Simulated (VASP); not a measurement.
Li interstitial in a 216-atom supercell of Si (diamond). The numbers are results of PBE GGA, VASP's PBE PAW potentials (set 64) (plane waves; VASP 6.6.1), not measurements. Settings: PREC = Normal, LREAL = Auto, EDIFF = 1E-5, 400 eV cut-off, 1×1×1 Γ-centred mesh, Gaussian smearing of 0.050 eV, potentials Si Li.

The supercell is sampled at Γ alone, which is coarse: total energies, pressure and levels can be off, energies of defects by several tenths of an eV.

The cell is small, and no image-charge or alignment corrections are applied, so charged states are rough. Cells without a magnetic element ran without spin where the electron count is even or the host is a metal, so triplet states are missed.

```
charge q  E(defect, q) − E(host) (eV)
--------  ---------------------------
+1                             -7.895
0                              -1.558
-1                              4.782
```

In the host supercell the valence-band maximum lies at 5.628 eV and the gap is 0.75 eV, both at the supercell's Γ point alone, which misses silicon's conduction-band minimum and so makes the gap too wide for PBE.

Question: Where do the levels between neighbouring charge states lie, counted from the valence-band maximum?

Answer: With ε(q/q−1) = E(q−1) − E(q) − E_VBM: ε(+1/0) = 0.71 eV, at or beyond a band edge, where the carrier sits in the host's band; ε(0/-1) = 0.71 eV, at or beyond a band edge, where the carrier sits in the host's band. Further states are not part of this set, so this doesn't settle which are stable.

Runs of the series that failed, ran out of time, didn't relax or are held back are left out.

The neutral cell ran spin-polarised with one unpaired electron, the charged cells without spin.
